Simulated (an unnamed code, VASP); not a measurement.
## Cross-check of Fe (Fe wire along [100], 12 atoms a period) between VASP and the unnamed code

Aim: how closely do two programs agree when they are given the same cell, functional and k mesh? The structure shown is the start of the unnamed-code relaxation below; VASP solves that cell, so the two are compared at the walk's first step.

Main program and level: unnamed code; plane waves, with VASP 6.6.1 beside it; PBE.

## 1. The structure

The cell holds 12 atoms: 12 Fe. Its edges and angles: a = 12.460 Å, b = 12.460 Å, c = 2.830 Å, α = 90.0°, β = 90.0°, γ = 90.0°. Vacuum lies along a and b. The structure's axis is c.

## 2. The unnamed code: relaxation, PBE

The unnamed code runs on its PAW soft_1 files.

The two programs are compared at the cell with which this relaxation starts, whose forces are those of its first step.

The input, input.yaml:

```yaml
crystal:
  lattice:
    - [12.46, 0.0, 0.0]
    - [0.0, 12.46, 0.0]
    - [0.0, 0.0, 2.83]
  atoms:
    - { symbol: Fe, position: [0.386436597, 0.272873194, 0.0], spin: 2.4 }
    - { symbol: Fe, position: [0.386436597, 0.5, 0.0], spin: 2.4 }
    - { symbol: Fe, position: [0.386436597, 0.727126806, 0.0], spin: 2.4 }
    - { symbol: Fe, position: [0.613563403, 0.272873194, 0.0], spin: 2.4 }
    - { symbol: Fe, position: [0.613563403, 0.5, 0.0], spin: 2.4 }
    - { symbol: Fe, position: [0.613563403, 0.727126806, 0.0], spin: 2.4 }
    - { symbol: Fe, position: [0.272873194, 0.386436597, 0.5], spin: 2.4 }
    - { symbol: Fe, position: [0.272873194, 0.613563403, 0.5], spin: 2.4 }
    - { symbol: Fe, position: [0.5, 0.386436597, 0.5], spin: 2.4 }
    - { symbol: Fe, position: [0.5, 0.613563403, 0.5], spin: 2.4 }
    - { symbol: Fe, position: [0.727126806, 0.386436597, 0.5], spin: 2.4 }
    - { symbol: Fe, position: [0.727126806, 0.613563403, 0.5], spin: 2.4 }
magnetization:
  spin_polarized: true
kpoints:
  mp_grid: { grid: [1, 1, 29] }
scf:
  occupations: { method: fermi_dirac, width: 0.05 }
hamiltonian:
  xc: pbe
  pseudopotentials: { kind: paw, paw: { folder: soft_1 } }
relax:
  cell: { fix: [a, b, alpha, beta, gamma] }
  max_steps: 45
  f_tol: 0.03
```

Started as:

```bash
> dft run input.yaml --threads 4 --pin off --max-ram 16384MiB --backend cpu --events-out ev --progress --plain --runs-dir out
```

Numbers of over 12 decimals in the logs are rounded to 6 here.

What it wrote:

```text
Engine: dft, x86_64-unknown-linux-gnu
Pseudopotentials: kind: paw
Pseudopotential: Fe, paw, valence charge 16, recommended cutoff 420 eV (normal), soft_1/Fe.paw
Functional definition: PBE
  parameter kappa = 0.804
  parameter beta = 0.066725
  exchange = pbe_x(kappa = kappa, mu = beta*pi^2/3)
  correlation = pbe_c(beta = beta)
Crystal: 12 atoms, lattice volume = 439.362 Å³
Basis set: ecut = 420 eV, 8569 PW (Γ), exchange–correlation on 180×180×40 points (8 copies of the dense FFT grid, shifted against one another)
Bands: 133, of which v1, the nominal top of the filled ones, is band 96 counted from 1 (95 counted from 0)
Symmetry: 16 space group operations
Space group: P42/mmc (ITA 131), of the structure as read, at distance tolerance 7.6e-5 Å
Magnetic group: BNS 131.435 (UNI 1095), of the structure as read, at distance tolerance 7.6e-5 Å
k-points: 15 of 29
Non-local potential: Fe, projectors of the file, l = 0: 3, l = 1: 2, l = 2: 3, l = 3: 1
PAW form: soft (Blöchl's): semilocal exchange-correlation on the pseudo side does not see the compensation charge
PAW one-centre angular grid: Fe, 590 points (default); XC on 64 Gauss nodes
Initial density: superposition of atomic densities (neutral atoms: chi_scale 0, normalization atom)
Starting moments: Σ|m| = 28.8 μB on 12 of 12 sites
Initial wavefunctions: pseudopotential atomic-orbital guess
Functional: x = pbe(κ = 0.804, μ = 0.219515), c = pbe(β = 0.066725)
SCF iter   1: F=—  HF=-53749.947884 eV  |F-HF|=—  |Δ(HF+E_count)|=         —  Δρ=4.35e-2 (↑2.69e-2 ↓4.35e-2)  dr2=3.99e1  dr2_m=3.83e0  M=31.182 μB ∫|m|=31.402 μB  β_m=0.30  ethr=3.10e-3  ⟨swp⟩=8.0  Hψ=17795  notcnv=0  defer=135
Mixer restart at iter 1: flushing history
preconditioner: auto → LDOS  [metal: Δε(μ)=0.005 eV  Ē_g=5.527 eV  σ=0.050 eV  W_gap=0.02  n_scr=86 (ndim 8)  ℏωp=17.4 eV  f_vac=0.529  D(μ)=19.98/eV (n_scr^D=174)]
spin=Collinear: LDOS preconditioning applied to the charge; magnetization (m = ρ↑ − ρ↓) channel mixes plain (no charge-response kernel on spin).
SCF iter   2: F=—  HF=-53746.329473 eV  |F-HF|=—  |Δ(HF+E_count)|=    3.62e0  Δρ=3.30e-2 (↑3.30e-2 ↓2.67e-2)  dr2=8.18e0  dr2_m=3.07e0  M=32.290 μB ∫|m|=32.673 μB  β_m=0.40  ethr=3.10e-3  ⟨swp⟩=3.0  Hψ=7120  notcnv=0  defer=431
SCF iter   3: F=—  HF=-53752.144361 eV  |F-HF|=—  |Δ(HF+E_count)|=    5.81e0  Δρ=1.90e-2 (↑1.28e-2 ↓1.90e-2)  dr2=4.68e-1  dr2_m=9.50e-1  M=32.840 μB ∫|m|=33.478 μB  β_m=0.46  ethr=3.10e-3  ⟨swp⟩=2.8  Hψ=7067  notcnv=0  defer=433
SCF iter   4: F=—  HF=-53753.901488 eV  |F-HF|=—  |Δ(HF+E_count)|=    1.76e0  Δρ=1.10e-2 (↑1.10e-2 ↓7.88e-3)  dr2=1.20e-1  dr2_m=3.35e-1  M=33.432 μB ∫|m|=34.334 μB  β_m=0.70  ethr=2.44e-4  ⟨swp⟩=2.8  Hψ=6307  notcnv=0  defer=425
SCF iter   5: F=—  HF=-53754.521106 eV  |F-HF|=—  |Δ(HF+E_count)|=         —  Δρ=2.98e-3 (↑2.98e-3 ↓2.75e-3)  dr2=6.59e-2  dr2_m=1.94e-2  M=34.024 μB ∫|m|=35.225 μB  β_m=0.70  ethr=6.24e-5  ⟨swp⟩=3.2  Hψ=7982  notcnv=0  defer=420
SCF iter   6: F=—  HF=-53754.527403 eV  |F-HF|=—  |Δ(HF+E_count)|=   6.30e-3  Δρ=1.36e-3 (↑9.35e-4 ↓1.36e-3)  dr2=1.21e-2  dr2_m=1.03e-3  M=34.009 μB ∫|m|=35.255 μB  β_m=0.64  ethr=3.43e-5  ⟨swp⟩=2.0  Hψ=6302  notcnv=0  defer=420
SCF iter   7: F=—  HF=-53754.528587 eV  |F-HF|=—  |Δ(HF+E_count)|=   1.18e-3  Δρ=6.13e-4 (↑5.13e-4 ↓6.13e-4)  dr2=1.81e-3  dr2_m=8.27e-4  M=34.057 μB ∫|m|=35.297 μB  β_m=0.76  ethr=6.31e-6  ⟨swp⟩=2.4  Hψ=6887  notcnv=0  defer=420
SCF iter   8: F=—  HF=-53754.531628 eV  |F-HF|=—  |Δ(HF+E_count)|=   3.04e-3  Δρ=2.84e-4 (↑2.16e-4 ↓2.84e-4)  dr2=3.68e-4  dr2_m=2.13e-4  M=34.078 μB ∫|m|=35.323 μB  β_m=0.75  ethr=9.44e-7  ⟨swp⟩=3.4  Hψ=8181  notcnv=0  defer=420
SCF iter   9: F=—  HF=-53754.531872 eV  |F-HF|=—  |Δ(HF+E_count)|=   2.45e-4  Δρ=1.29e-4 (↑1.29e-4 ↓6.93e-5)  dr2=2.02e-4  dr2_m=1.03e-5  M=34.088 μB ∫|m|=35.337 μB  β_m=0.77  ethr=1.91e-7  ⟨swp⟩=2.0  Hψ=5447  notcnv=0  defer=420
[...]
SCF 4 converged in 8 iterations: F = -53754.743011 eV  dr2 = 1.21e-7
relax step   4: F+E_penalty+E_count = -53754.74301071 eV  Δ(F+E_penalty+E_count) = -2.296e-3 eV  max|allowed force component| = 2.590e-2 eV/Å  Δτ_max = 0.0032 Å  P = -0.038 GPa  Ω = 420.053 Å³  energy of the carried Pulay correction = +8.177e-3 eV  fix = [a, b, alpha, beta, gamma]  reactions: a -0.059, b -0.059 GPa  (8 SCF iters, dr2 threshold 3.22e-7 eV, accepted)
Initial wavefunctions: pseudopotential atomic-orbital guess (no wavefunctions were taken with the density)
[...]
SCF iter   1: F=—  HF=-53754.733832 eV  |F-HF|=—  |Δ(HF+E_count)|=         —  Δρ=1.04e-4 (↑9.40e-5 ↓1.04e-4)  dr2=1.47e-4  dr2_m=2.02e-6  M=33.481 μB ∫|m|=34.593 μB  β_m=0.65  ethr=9.90e-7  ⟨swp⟩=4.2  Hψ=27160  notcnv=0
preconditioner: auto → LDOS  [metal: Δε(μ)=0.025 eV  Ē_g=5.383 eV  σ=0.050 eV  W_gap=0.12  n_scr=36 (ndim 8)  ℏωp=17.8 eV  f_vac=0.552  D(μ)=14.64/eV (n_scr^D=86)]
spin=Collinear: LDOS preconditioning applied to the charge; magnetization (m = ρ↑ − ρ↓) channel mixes plain (no charge-response kernel on spin).
SCF iter   2: F=—  HF=-53754.734195 eV  |F-HF|=—  |Δ(HF+E_count)|=   3.63e-4  Δρ=4.38e-5 (↑4.38e-5 ↓3.54e-5)  dr2=6.77e-5  dr2_m=3.20e-7  M=33.479 μB ∫|m|=34.591 μB  β_m=0.59  ethr=7.65e-8  ⟨swp⟩=2.0  Hψ=5372  notcnv=0
SCF iter   3: F=—  HF=-53754.734201 eV  |F-HF|=—  |Δ(HF+E_count)|=   5.18e-6  Δρ=2.76e-5 (↑2.76e-5 ↓1.57e-5)  dr2=5.69e-6  dr2_m=5.04e-7  M=33.478 μB ∫|m|=34.590 μB  β_m=0.57  ethr=3.53e-8  ⟨swp⟩=2.4  Hψ=5134  notcnv=0
SCF iter   4: F=—  HF=-53754.734203 eV  |F-HF|=—  |Δ(HF+E_count)|=   2.50e-6  Δρ=1.74e-5 (↑1.74e-5 ↓1.11e-5)  dr2=3.74e-6  dr2_m=3.52e-7  M=33.478 μB ∫|m|=34.590 μB  β_m=0.51  ethr=2.97e-9  ⟨swp⟩=2.3  Hψ=6544  notcnv=0
SCF iter   5: F=—  HF=-53754.734203 eV  |F-HF|=—  |Δ(HF+E_count)|=   2.62e-7  Δρ=6.89e-6 (↑6.89e-6 ↓4.36e-6)  dr2=3.57e-7  dr2_m=6.52e-8  M=33.478 μB ∫|m|=34.589 μB  β_m=0.58  ethr=1.95e-9  ⟨swp⟩=2.0  Hψ=5391  notcnv=0
SCF iter   6: F=—  HF=-53754.734203 eV  |F-HF|=—  |Δ(HF+E_count)|=   2.02e-7  Δρ=2.06e-6 (↑1.84e-6 ↓2.06e-6)  dr2=2.88e-8  dr2_m=4.20e-9  M=33.477 μB ∫|m|=34.589 μB  β_m=0.58  ethr=1.86e-10  ⟨swp⟩=2.4  Hψ=5810  notcnv=0
SCF iter   7: F=—  HF=-53754.734203 eV  |F-HF|=—  |Δ(HF+E_count)|=  2.69e-10  Δρ=8.14e-7 (↑6.96e-7 ↓8.14e-7)  dr2=3.78e-9  dr2_m=7.63e-10  M=33.477 μB ∫|m|=34.589 μB  β_m=0.62  ethr=1.50e-11  ⟨swp⟩=3.3  Hψ=7846  notcnv=0
SCF iter   8: F=—  HF=-53754.734203 eV  |F-HF|=—  |Δ(HF+E_count)|=   2.63e-7  Δρ=3.35e-7 (↑3.35e-7 ↓3.10e-7)  dr2=6.02e-10  dr2_m=1.97e-10  M=33.477 μB ∫|m|=34.589 μB  β_m=0.71  ethr=1.97e-12  ⟨swp⟩=3.8  Hψ=8111  notcnv=0
SCF iter   9: F=—  HF=-53754.734203 eV  |F-HF|=—  |Δ(HF+E_count)|=   1.67e-9  Δρ=1.21e-7 (↑6.66e-8 ↓1.21e-7)  dr2=4.64e-11  dr2_m=2.10e-11  M=33.478 μB ∫|m|=34.589 μB  β_m=0.80  ethr=1.00e-12  ⟨swp⟩=2.4  Hψ=5501  notcnv=0
SCF iter  10: F=-53754.734203 eV  HF=-53754.734203 eV  |F-HF|=1.46e-11  |Δ(HF+E_count)|=  8.73e-11  Δρ=3.47e-8 (↑2.95e-8 ↓3.47e-8)  dr2=1.31e-11  dr2_m=2.36e-12  M=33.478 μB ∫|m|=34.589 μB  ethr=1.00e-12  ⟨swp⟩=3.0  Hψ=12882  notcnv=0
SCF 5 converged in 10 iterations: F = -53754.734203 eV  dr2 = 1.31e-11
  greatest PAW one-centre occupation: 1.001 electrons in one spin orbital (limit 2), on the Fe atom at site 10 (counted from 0), in its partial waves of l = 1
relax step   5: F+E_penalty+E_count = -53754.73420323 eV  Δ(F+E_penalty+E_count) = +8.807e-3 eV  max|allowed force component| = 2.608e-2 eV/Å  Δτ_max = 0.0000 Å  P = -0.029 GPa  Ω = 420.053 Å³  fix = [a, b, alpha, beta, gamma]  reactions: a -0.049, b -0.049 GPa  stress off target by 1.01e-2 GPa on what of the cell is left free  SCF on the basis re-selected at this cell (its energy is not comparable with the rows above)  (10 SCF iters)
basis re-selected at this cell: Δ(F+E_penalty+E_count) = +8.807e-3 eV, ΔP = +0.009 GPa vs the last step (what re-selecting the basis moved, of the pressure what is left beyond the Pulay correction that the steps carried, after the strain that the cell walked since its last selection, with what the two solves' SCF thresholds leave and, on support functions, any second-order correction that the steps lacked; it is no m [...]
SCF converged after 10 iterations
Magnetization: 33.4775 μB (112.7388 up, 79.2612 down)
Absolute magnetization: 34.5925 μB (∫|ρ↑−ρ↓|, with the PAW one-centre terms)
Spin contamination: 0.5043 ħ² per cell (⟨S²⟩ above its minimum at these occupations)
Per-site moments (μB) at R_I (Å): [(2.829828, 0.990888), (2.374375, 0.990888), (2.829828, 0.990888), (2.829828, 0.990888), (2.374375, 0.990888), (2.829828, 0.990888), (2.829828, 0.990888), (2.829828, 0.990888), (2.374375, 0.990888), (2.374375, 0.990888), (2.829828, 0.990888), (2.829828, 0.990888)]
Free energy (F): -53754.734203 eV
Harris-Foulkes:  -53754.734203 eV  (|F-HF|=1.46e-11)
Internal energy: -53754.615782 eV  (E = F + TS)
E sigma→0 (E₀):  -53754.674992 eV
Entropy (-TS):   -0.118422 eV (-9.868 meV/atom)
Fermi energy:    3.588803 eV
--- Per-component energies (eV) ---
  E_band       = -5422.795319
  E_kinetic    = 3948.382525
  E_local      = -126558.334622  (includes V_loc(G=0)·N_el)
  E_nonlocal   = 3516.770458
  E_hartree    = 59650.239346
  E_xc         = -1308.500435
  E_vxc        = -1679.082649  (∫ρ·V_xc dr)
  E_paw        = -16612.325489  (= ΣΔE_a)
  E_vpaw       = -3950.998853  (= ΣTr[D̂ρ^β])
  E_aug_tail   = -0.011791  (compensation charges beyond the density's cutoff)
  E_ewald      = 23609.164226
  E_smearing   = -0.118422  (= −TS)
  E_closure    = 0.000000  (closes the sum)
  Σ components = -53754.734203   (vs F -53754.734203, Δ=0.00e0)
--- Forces (eV/Å), atoms counted from 1 ---
  atom   1  Fe     0.02608449    -0.01939552     0.00000000
  atom   2  Fe     0.00311389    -0.00000000     0.00000000
  atom   3  Fe     0.02608449     0.01939552     0.00000000
  atom   4  Fe    -0.02608449    -0.01939552    -0.00000000
  atom   5  Fe    -0.00311389     0.00000000    -0.00000000
  atom   6  Fe    -0.02608449     0.01939552    -0.00000000
  atom   7  Fe    -0.01939552     0.02608449    -0.00000000
  atom   8  Fe    -0.01939552    -0.02608449    -0.00000000
  atom   9  Fe    -0.00000000     0.00311389    -0.00000000
  atom  10  Fe     0.00000000    -0.00311389     0.00000000
  atom  11  Fe     0.01939552     0.02608449     0.00000000
  atom  12  Fe     0.01939552    -0.02608449     0.00000000
  max |Σ_I F_I| component: 1.39e-17 eV/Å
--- Stress (GPa, compression-positive) ---
       -0.048587       0.000000      -0.000000
        0.000000      -0.048587      -0.000000
       -0.000000      -0.000000       0.010143
  P = ⅓ Tr σ = -0.0290 GPa (-0.290 kbar)
--- Relaxed structure (4 steps of the walk, 4 accepted, 1 SCFs on fresh bases) ---
  F+E_penalty+E_count = -53754.73420323 eV   max|allowed force component| = 2.608e-2 eV/Å   (the final SCF, on the basis selected at the relaxed cell)
  cell:  # Å, volume = 420.0528 Å³
    - [12.46, 0, 0]
    - [0, 12.46, 0]
    - [0, 0, 2.705626]
  atoms:
    - { symbol: Fe, position: [0.386570, 0.272211, 0] }
    - { symbol: Fe, position: [0.384074, 0.500000, 0] }
    - { symbol: Fe, position: [0.386570, 0.727789, 0] }
    - { symbol: Fe, position: [0.613430, 0.272211, 0] }
    - { symbol: Fe, position: [0.615926, 0.500000, 0] }
    - { symbol: Fe, position: [0.613430, 0.727789, 0] }
    - { symbol: Fe, position: [0.272211, 0.386570, 0.5] }
    - { symbol: Fe, position: [0.272211, 0.613430, 0.5] }
    - { symbol: Fe, position: [0.500000, 0.384074, 0.5] }
    - { symbol: Fe, position: [0.500000, 0.615926, 0.5] }
    - { symbol: Fe, position: [0.727789, 0.386570, 0.5] }
    - { symbol: Fe, position: [0.727789, 0.613430, 0.5] }
```

Elapsed: 2.3 min, on 4 threads of Intel Xeon Platinum 8488C (Sapphire Rapids), shared host; peak memory 2.2 GiB.

In the SCF lines HF is the Harris–Foulkes energy and dr2 the Hartree energy of the density residual, in eV; the loop may stop once dr2 is under the threshold and the program's other checks hold. Hψ counts applications of the Hamiltonian.

(Continued in part 2 of 2.)

[Lines on the potential files, build, host, timing and source positions are cut from VASP's logs without a mark.]

[Logs are printed without paths, hosts, clocks, repeated set-up lines and the standing remarks that a program may print on its own settings, such as how far it seeks lower states.]

[Hosts, paths, dates, database ids (printed as entryN), source tags and the programs' standing remarks are cut or masked in the printed files.]

[VASP runs that did not converge can be left out without a line of their own.]
